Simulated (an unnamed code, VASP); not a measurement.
**InP: VASP beside the unnamed code**

Aim: how closely do two programs agree when they are given the same cell, functional and k mesh? The cell is generated by rule, not measured, and may not be a known phase. The structure shown is the end of the unnamed-code relaxation below.

Main program and level: unnamed code; plane waves, with VASP 6.6.1 beside it; r2SCAN.

## 1. The structure

The structure is tetragonal, space group I-4m2 (No. 119). Conventional cell: a = 4.214 Å, b = 4.214 Å, c = 5.847 Å, α = 90.00°, β = 90.00°, γ = 90.00°. In has 4 P at 2.56 Å nearest. Nearest to P lie 4 In at 2.56 Å. Farther neighbours are not listed.

## 2. The unnamed code: relaxation, r2SCAN

The unnamed code runs on its default PAW (the set named soft_2) files.

This run makes the geometry at which the two programs are then compared.

Input file input.yaml:

```yaml
crystal:
  lattice:
    - [4.214, 0.0, 0.0]
    - [0.0, 4.214, 0.0]
    - [0.0, 0.0, 5.9603528337]
  atoms:
    - { symbol: In, position: [0.0, 0.0, 0.0] }
    - { symbol: P, position: [0.5, 0.0, 0.25] }
    - { symbol: In, position: [0.5, 0.5, 0.5] }
    - { symbol: P, position: [0.0, 0.5, 0.75] }
kpoints:
  mp_grid: { grid: [6, 6, 4] }
scf:
  occupations: { method: fixed }
  max_iter: 120
hamiltonian:
  xc: r2scan
output: {}
relax:
  f_tol: 0.01
  max_steps: 40
  cell: { fix: [a, b, angles] }
```

On the command line:

```console
dft run input.yaml --threads 4 --pin off --max-ram 10240MiB --backend cpu --events-out ev --progress --plain --runs-dir out
```

Numbers of over 12 decimals in the logs are rounded to 6 here.

The log of the run:

```text
Engine: dft, aarch64-unknown-linux-gnu
Pseudopotentials: kind: paw
Pseudopotential: In, paw, valence charge 13, recommended cutoff 500 eV (meta_gga), In.paw
Pseudopotential: P, paw, valence charge 5, recommended cutoff 500 eV (meta_gga), P.paw
Functional definition: r2SCAN
  parameter k0 = 0.174
  parameter k1 = 0.065
  parameter a1 = 4.9479
  exchange = r2scan_x(k0 = k0, k1 = k1, a1 = a1)
  correlation = r2scan_c
Crystal: 4 atoms, lattice volume = 105.843 Å³
Basis set: ecut = 500 eV, 2725 PW (Γ), exchange–correlation on 128×128×180 points (64 copies of the dense FFT grid, shifted against one another)
Bands: 22, of which v1, the nominal top of the filled ones, is band 18 counted from 1 (17 counted from 0)
Symmetry: 16 space group operations
Space group: I-4m2 (ITA 119), of the structure as read, at distance tolerance 4.7e-5 Å
k-points: 30 of 144 (time reversal used)
Non-local potential: In, projectors of the file, l = 0: 2, l = 1: 2, l = 2: 2, l = 3: 2
Non-local potential: P, projectors of the file, l = 0: 2, l = 1: 2, l = 2: 2
PAW form: soft (Blöchl's): semilocal exchange-correlation on the pseudo side does not see the compensation charge
PAW frozen core: In, regenerated for the run's functional (the file was generated under x = pbe(κ = 0.804, μ = 0.219515), c = pbe(β = 0.066725))
PAW frozen core: P, regenerated for the run's functional (the file was generated under x = pbe(κ = 0.804, μ = 0.219515), c = pbe(β = 0.066725))
PAW one-centre angular grid: In, 590 points (default); XC on 289 of its mesh's 2783 points in the sphere
PAW one-centre angular grid: P, 302 points (default); XC on 160 Gauss nodes
Initial density: superposition of atomic densities (neutral atoms: chi_scale 0, normalization atom), corrected by the library's trained network
Initial wavefunctions: pseudopotential atomic-orbital guess
Functional: x = r2scan, c = r2scan; τ floored in thin density (d = 2e-4 eV/Å³)
SCF iter   1: F=—  HF=-12743.444946 eV  |F-HF|=—  |Δ(HF+E_count)|=         —  Δρ=6.62e-3  dr2=3.64e-2  dr2_τ=1.87e-2  ethr=1.77e-3  ⟨swp⟩=5.0  Hψ=3016  notcnv=0  defer=58
preconditioner: auto → Resta (q_TF=auto, 2.279 Å⁻¹)  ε∞=3.4  [insulator: Δε(μ)=0.814 eV  Ē_g=13.877 eV  n_scr=20 (ndim 8)  ℏωp=21.7 eV  f_vac=0.028  ε∞_Penn≈3.4]
SCF iter   2: F=—  HF=-12743.455495 eV  |F-HF|=—  |Δ(HF+E_count)|=   1.05e-2  Δρ=2.46e-3  dr2=4.29e-3  dr2_τ=2.08e-4  ethr=1.01e-4  ⟨swp⟩=2.5  Hψ=1511  notcnv=0  defer=59
SCF iter   3: F=—  HF=-12743.455775 eV  |F-HF|=—  |Δ(HF+E_count)|=   2.79e-4  Δρ=9.00e-4  dr2=7.42e-4  dr2_τ=1.54e-5  ethr=1.19e-5  ⟨swp⟩=2.4  Hψ=955  notcnv=0  defer=60
SCF iter   4: F=—  HF=-12743.455932 eV  |F-HF|=—  |Δ(HF+E_count)|=   1.57e-4  Δρ=1.14e-4  dr2=1.98e-5  dr2_τ=5.13e-7  ethr=2.06e-6  ⟨swp⟩=2.4  Hψ=972  notcnv=0  defer=60
SCF iter   5: F=—  HF=-12743.455936 eV  |F-HF|=—  |Δ(HF+E_count)|=   4.11e-6  Δρ=2.81e-5  dr2=8.30e-7  dr2_τ=3.06e-8  ethr=5.51e-8  ⟨swp⟩=2.0  Hψ=1188  notcnv=0  defer=56
SCF iter   6: F=-12743.455936 eV  HF=-12743.455936 eV  |F-HF|=3.38e-9  |Δ(HF+E_count)|=   1.64e-7  Δρ=4.25e-6  dr2=2.91e-8  dr2_τ=1.57e-9  ethr=2.78e-10  ⟨swp⟩=6.1  Hψ=2732  notcnv=0
SCF 1 converged in 6 iterations: F = -12743.455936 eV  dr2 = 2.91e-8
  greatest PAW one-centre occupation: 0.981 electrons in one spin orbital (limit 2), on the In atom at site 2 (counted from 0), in its partial waves of l = 2
relax step   1: F+E_penalty+E_count = -12743.45593607 eV  Δ(F+E_penalty+E_count) = +0.000e0 eV  max|allowed force component| = 1.735e-17 eV/Å  Δτ_max = 0.0000 Å  P = -1.726 GPa  Ω = 105.843 Å³  fix = [a, b, alpha, beta, gamma]  reactions: a -1.702, b -1.702 GPa  (6 SCF iters, dr2 threshold 1.00e-7 eV, accepted)
[...]
relax step   2: F+E_penalty+E_count = -12743.46698175 eV  Δ(F+E_penalty+E_count) = -1.105e-2 eV  max|allowed force component| = 5.898e-17 eV/Å  Δτ_max = 0.0000 Å  P = -0.249 GPa  Ω = 103.403 Å³  energy of the carried Pulay correction = +2.182e-4 eV  fix = [a, b, alpha, beta, gamma]  reactions: a -0.558, b -0.558 GPa  (8 SCF iters, dr2 threshold 4.00e-7 eV, accepted)
[...]
relax step   3: F+E_penalty+E_count = -12743.46741664 eV  Δ(F+E_penalty+E_count) = -4.349e-4 eV  max|allowed force component| = 2.151e-16 eV/Å  Δτ_max = 0.0000 Å  P = -0.515 GPa  Ω = 103.823 Å³  energy of the carried Pulay correction = +1.803e-4 eV  fix = [a, b, alpha, beta, gamma]  reactions: a -0.769, b -0.769 GPa  (6 SCF iters, dr2 threshold 3.39e-7 eV, accepted)
[...]
relax step   4: F+E_penalty+E_count = -12743.46725089 eV  Δ(F+E_penalty+E_count) = +1.657e-4 eV  max|allowed force component| = 2.246e-16 eV/Å  Δτ_max = 0.0000 Å  P = -0.516 GPa  Ω = 103.823 Å³  fix = [a, b, alpha, beta, gamma]  reactions: a -0.770, b -0.770 GPa  stress off target by 9.56e-3 GPa on what of the cell is left free  SCF on the basis re-selected at this cell (its energy is not comparable with the rows above)  (5 SCF iters)
basis re-selected at this cell: Δ(F+E_penalty+E_count) = +1.657e-4 eV, ΔP = -0.001 GPa vs the last step (what re-selecting the basis moved, of the pressure what is left beyond the Pulay correction that the steps carried, after the strain that the cell walked since its last selection, with what the two solves' SCF thresholds leave and, on support functions, any second-order correction that the steps lacked; it is no m [...]
SCF converged after 5 iterations
Free energy (F): -12743.467251 eV
Harris-Foulkes:  -12743.467251 eV  (|F-HF|=3.64e-12)
Internal energy: -12743.467251 eV  (E = F + TS)
E sigma→0 (E₀):  -12743.467251 eV
Fermi energy:    6.490952 eV
--- Per-component energies (eV) ---
  E_band       = -134.706476
  E_kinetic    = 624.846785
  E_local      = -2836.326991  (includes V_loc(G=0)·N_el)
  E_nonlocal   = 802.965390
  E_hartree    = 1119.855921
  E_xc         = -517.281204
  E_vxc        = -341.474431  (∫ρ·V_xc dr)
  E_paw        = -9522.761543  (= ΣΔE_a)
  E_vpaw       = -644.842812  (= ΣTr[D̂ρ^β])
  E_aug_tail   = 0.000016  (compensation charges beyond the density's cutoff)
  E_vtau       = 20.413669  (kinetic-family band-sum trace: ∫τ·v_τ [+ j·A + Jᵃ·Aᵃ] dr)
  E_ewald      = -2416.515033
  E_core_change = 1.749407  (= ΣΔE_core)
  E_smearing   = -0.000000  (= −TS)
  E_closure    = -0.000000  (closes the sum)
  Σ components = -12743.467251   (vs F -12743.467251, Δ=0.00e0)
--- Forces (eV/Å), atoms counted from 1 ---
  atom   1  In    -0.00000000     0.00000000     0.00000000
  atom   2  P      0.00000000    -0.00000000    -0.00000000
  atom   3  In    -0.00000000     0.00000000     0.00000000
  atom   4  P      0.00000000    -0.00000000    -0.00000000
  max |Σ_I F_I| component: 8.33e-17 eV/Å
--- Stress (GPa, compression-positive) ---
       -0.769728       0.000000       0.000000
        0.000000      -0.769728       0.000000
        0.000000      -0.000000      -0.009564
  P = ⅓ Tr σ = -0.5163 GPa (-5.163 kbar)
--- Relaxed structure (3 steps of the walk, 3 accepted, 1 SCFs on fresh bases) ---
  F+E_penalty+E_count = -12743.46725089 eV   max|allowed force component| = 2.246e-16 eV/Å   (the final SCF, on the basis selected at the relaxed cell)
  cell:  # Å, volume = 103.8226 Å³
    - [4.214, 0.0, 0]
    - [0.0, 4.214, 0]
    - [0, 0, 5.846591]
  atoms:
    - { symbol: In, position: [0, 0, 0] }
    - { symbol: P, position: [0.5, 0, 0.25] }
    - { symbol: In, position: [0.5, 0.5, 0.5] }
    - { symbol: P, position: [0, 0.5, 0.750000] }
```

Elapsed: 15 s, on 4 threads of Arm Neoverse V1, shared host; peak memory 0.53 GiB.

## 3. VASP: single point, r2SCAN

The same cell, functional and mesh now go to VASP, with its own data sets.

Lines of VASP's logs that name or quote its potential files are left out.

Input file INCAR:

```
SYSTEM = InP
PREC = Accurate
ENCUT = 550
EDIFF = 1E-06
NELM = 120
ISMEAR = 0
SIGMA = 0.01
LREAL = .FALSE.
ALGO = Normal
METAGGA = R2SCAN
LASPH = .TRUE.
NBANDS = 24
LORBIT = 11
LWAVE = .FALSE.
LCHARG = .FALSE.
ISIF = 2
GGA_COMPAT = .FALSE.
EFERMI = MIDGAP
LMIXTAU = .TRUE.
KPAR = 2
```

Input file POSCAR:

```
InP
1.0
    4.2140000000      0.0000000000      0.0000000000
    0.0000000000      4.2140000000      0.0000000000
    0.0000000000      0.0000000000      5.8465906711
In P
2 2
Direct
    0.0000000000      0.0000000000      0.0000000000
    0.5000000000      0.5000000000      0.5000000000
    0.5000000000      0.0000000000      0.2500000000
    0.0000000000      0.5000000000      0.7500000000
```

Input file KPOINTS:

```
Automatic mesh
0
Gamma
6 6 4
0 0 0
```

The projector-augmented-wave data sets are In_d and P (PBE family, release 64).

On the command line:

```console
mpirun -np 2 vasp_std
```

The log of the run:

```text
[banner, memory and clock lines left out]
running    2 mpi-ranks, on    1 nodes
 distrk:  each k-point on    1 cores,    2 groups
 distr:  one band on    1 cores,    1 groups

 POSCAR found type information on POSCAR InP
 POSCAR found :  2 types and       4 ions
|                                                                             |
|               ----> ADVICE to this user running VASP <----                  |
|                                                                             |
|     You enforced a specific xc type in the INCAR file but a different       |
|     [... a line on the potential file left out ...]
|     I HOPE YOU KNOW WHAT YOU ARE DOING!                                     |
|                                                                             |

 LDA part: xc-table for (None), standard interpolation
 POSCAR, INCAR and KPOINTS ok, starting setup
 FFT: planning ... GRIDC
 FFT: planning ... GRID_SOFT
 FFT: planning ... GRID
 WAVECAR not read
 entering main loop
       N       E                     dE             d eps       ncg     rms          rms(c)
DAV:   1     0.254247704343E+03    0.25425E+03   -0.17553E+04  1440   0.179E+03
DAV:   2    -0.419557941590E+02   -0.29620E+03   -0.28911E+03  1480   0.418E+02
DAV:   3    -0.706639599414E+02   -0.28708E+02   -0.28506E+02  1864   0.145E+02
DAV:   4    -0.717342984534E+02   -0.10703E+01   -0.10691E+01  1704   0.301E+01
DAV:   5    -0.718048901538E+02   -0.70592E-01   -0.70587E-01  2600   0.645E+00    0.102E+01
DAV:   6    -0.666285875687E+02    0.51763E+01   -0.42450E+00  1848   0.397E+01    0.554E+00
DAV:   7    -0.635363538387E+02    0.30922E+01   -0.10027E+00  1520   0.106E+01    0.267E+00
DAV:   8    -0.644818833734E+02   -0.94553E+00   -0.12456E+00  1504   0.858E+00    0.182E+00
DAV:   9    -0.644979678671E+02   -0.16084E-01   -0.88740E-02  1880   0.270E+00    0.104E+00
DAV:  10    -0.645403565581E+02   -0.42389E-01   -0.78671E-02  1632   0.233E+00    0.293E-01
DAV:  11    -0.645848778337E+02   -0.44521E-01   -0.48252E-02  1440   0.178E+00    0.232E-01
DAV:  12    -0.645854770803E+02   -0.59925E-03   -0.38955E-03  1672   0.501E-01    0.304E-01
DAV:  13    -0.645844186051E+02    0.10585E-02   -0.62923E-04  1944   0.196E-01    0.334E-01
DAV:  14    -0.645777593275E+02    0.66593E-02   -0.38272E-03  1536   0.523E-01    0.429E-01
DAV:  15    -0.645783903047E+02   -0.63098E-03   -0.36919E-04  1648   0.131E-01    0.299E-01
DAV:  16    -0.645866096740E+02   -0.82194E-02   -0.15910E-02  1480   0.914E-01    0.489E-01
DAV:  17    -0.645859047977E+02    0.70488E-03   -0.28637E-03  1504   0.457E-01    0.229E-01
DAV:  18    -0.645861007552E+02   -0.19596E-03   -0.43407E-04  1720   0.142E-01    0.891E-02
DAV:  19    -0.645862793837E+02   -0.17863E-03   -0.62338E-05  1824   0.622E-02    0.730E-02
DAV:  20    -0.645863479086E+02   -0.68525E-04   -0.12523E-05  1648   0.268E-02    0.500E-02
DAV:  21    -0.645863903233E+02   -0.42415E-04   -0.55022E-06  1408   0.229E-02    0.165E-02
DAV:  22    -0.645864349119E+02   -0.44589E-04   -0.26620E-05  1480   0.514E-02    0.300E-02
DAV:  23    -0.645864350950E+02   -0.18308E-06   -0.24377E-06  1496   0.152E-02
   1 F= -.64586435E+02 E0= -.64586435E+02  d E =0.000000E+00
```

Parts of OUTCAR (step 3):

```text
ion  position               nearest neighbor table
   1  0.000  0.000  0.000-   3 2.56   4 2.56   4 2.56   3 2.56
   2  0.500  0.500  0.500-   3 2.56   4 2.56   3 2.56   4 2.56
   3  0.500  0.000  0.250-   1 2.56   2 2.56   2 2.56   1 2.56
   4  0.000  0.500  0.750-   1 2.56   2 2.56   1 2.56   2 2.56

  LATTYP: Found a simple tetragonal cell.
 ALAT       =     4.2140000000
 C/A-ratio  =     1.3874206623

 Subroutine GETGRP returns: Found  8 space group operations
 (whereof  8 operations were pure point group operations)

The static configuration has the point symmetry D_2d.

 Found     30 irreducible k-points:

   k-points           NKPTS =     30   k-points in BZ     NKDIM =     30   number of bands    NBANDS=     24

   dimension x,y,z NGX =    32 NGY =   32 NGZ =   48
   dimension x,y,z NGXF=    64 NGYF=   64 NGZF=   96

   ENCUT  =  550.0 eV  40.42 Ry    6.36 a.u.   8.06  8.06 11.18*2*pi/ulx,y,z

   NELECT =      36.0000    total number of electrons

 k-points in reciprocal lattice and weights: Automatic mesh
   0.00000000  0.00000000  0.00000000       0.007
   0.16666667  0.00000000  0.00000000       0.028
   0.33333333  0.00000000  0.00000000       0.028
   0.50000000  0.00000000  0.00000000       0.014
   0.16666667  0.16666667  0.00000000       0.028
   0.33333333  0.16666667  0.00000000       0.056
   0.50000000  0.16666667  0.00000000       0.028
   0.33333333  0.33333333  0.00000000       0.028
   0.50000000  0.33333333  0.00000000       0.028
[...]
0.50000000  0.33333333  0.50000000       0.028
   0.50000000  0.50000000  0.50000000       0.007

 average (electrostatic) potential at core
       1-101.5305       2-101.5305       3 -86.0541       4 -86.0541

 E-fermi :   5.2014

 k-point     1 :       0.0000    0.0000    0.0000
  band No.  band energies     occupation
    ...
     14       2.3024      2.00000
     15       2.3024      2.00000
     16       4.6484      2.00000
     17       4.6484      2.00000
     18       4.7379      2.00000
     19       5.6649      0.00000
     20       6.6652      0.00000
     21       7.1052      0.00000
     22       9.0979      0.00000
     23       9.1310      0.00000
    ...

 k-point     2 :       0.1667    0.0000    0.0000
  band No.  band energies     occupation
    ...
     14       1.7137      2.00000
     15       2.4760      2.00000
     16       3.0975      2.00000
     17       4.2252      2.00000
     18       4.5426      2.00000
     19       6.7857      0.00000
     20       7.0187      0.00000
     21       8.1926      0.00000
     22       9.0940      0.00000
     23       9.3194      0.00000
    ...

 k-point     3 :       0.3333    0.0000    0.0000
  band No.  band energies     occupation
    ...
     14       1.2917      2.00000
     15       1.3660      2.00000
     16       2.9527      2.00000
     17       3.0713      2.00000
     18       4.1868      2.00000
     19       7.4925      0.00000
     20       7.6301      0.00000
     21       9.5492      0.00000
     22       9.8490      0.00000
     23      10.0431      0.00000
    ...

  Total       -0.5849735     -0.5849735     -0.0875003      0.0000000      0.0000000     -0.0000000
  in kB       -9.0272406     -9.0272406     -1.3502947      0.0000000      0.0000000     -0.0000000
  external PRESSURE =      -6.4682586 kB  Pullay stress =       0.0000000 kB

  energy-cutoff  :      550.00
  volume of cell :      103.82
      direct lattice vectors                 reciprocal lattice vectors
     4.214000000  0.000000000  0.000000000     0.237304224  0.000000000  0.000000000
     0.000000000  4.214000000  0.000000000     0.000000000  0.237304224  0.000000000
     0.000000000  0.000000000  5.846590671     0.000000000  0.000000000  0.171039851

 POSITION                                       TOTAL-FORCE (eV/Angst)
 -----------------------------------------------------------------------------------
      0.00000      0.00000      0.00000        -0.000000      0.000000     -0.000000
      2.10700      2.10700      2.92330        -0.000000      0.000000      0.000000
      2.10700      0.00000      1.46165         0.000000     -0.000000     -0.000000
      0.00000      2.10700      4.38494         0.000000     -0.000000     -0.000000
 -----------------------------------------------------------------------------------
    total drift:                                0.000000      0.000000     -0.000000

  FREE ENERGIE OF THE ION-ELECTRON SYSTEM (eV)
  ---------------------------------------------------
  free  energy   TOTEN  =       -64.5864350950 eV

  energy  without entropy=      -64.5864350950  energy(sigma->0) =      -64.58643509

 total charge
# of ion       s       p       d       tot
------------------------------------------
    1        0.815   0.772   9.899  11.486
    2        0.815   0.772   9.899  11.486
    3        1.018   1.500   0.000   2.518
    4        1.018   1.500   0.000   2.518
--------------------------------------------------
tot          3.666   4.543  19.799  28.008

[... 3 further parts left out ...]
```

The gap is read on the k-mesh alone, so it is an upper bound where the band edges lie off the mesh.

## 4. Side by side

Known differences besides the potentials themselves: VASP keeps PBE cores, the unnamed code makes them for the functional; fixed occupations in the unnamed code, narrow Gaussian smearing in VASP; the cutoff is 500 eV in the unnamed code and 550 eV in VASP; the unnamed code's pressure holds a Pulay correction, VASP's none. Total energies have different zeros and are not compared.

Both answers:

| quantity | unnamed code | VASP | difference |
| --- | --- | --- | --- |
| pressure (GPa) | -0.52 | -0.65 | +0.13 |
| gap on the k mesh (eV) | 0.923 | 0.927 | -0.004 |

A gap on the mesh is an upper bound, since the band edges may lie between its points. VASP's last cycles still show a density residual of 3e-03, so its state may not be settled.

## 5. Summary of results

```yaml
difference_in_gap_on_the_k_mesh_single_point_r2scan: -0.0037 eV
```

What this shows: The difference in gap on the k mesh is -0.0037 eV (single point, r2SCAN), within the 0.08 eV picked in this series as the mark of a large difference. Such differences can come from data sets, numerical settings and the points named under the comparisons, not from the functional's error against experiment.

[Lines on the potential files, build, host, timing and source positions are cut from VASP's logs without a mark.]

[Logs are printed without paths, hosts, clocks, repeated set-up lines and the standing remarks that a program may print on its own settings, such as how far it seeks lower states.]

[Hosts, paths, dates, database ids (printed as entryN), source tags and the programs' standing remarks are cut or masked in the printed files.]

[VASP runs that did not converge can be left out without a line of their own.]
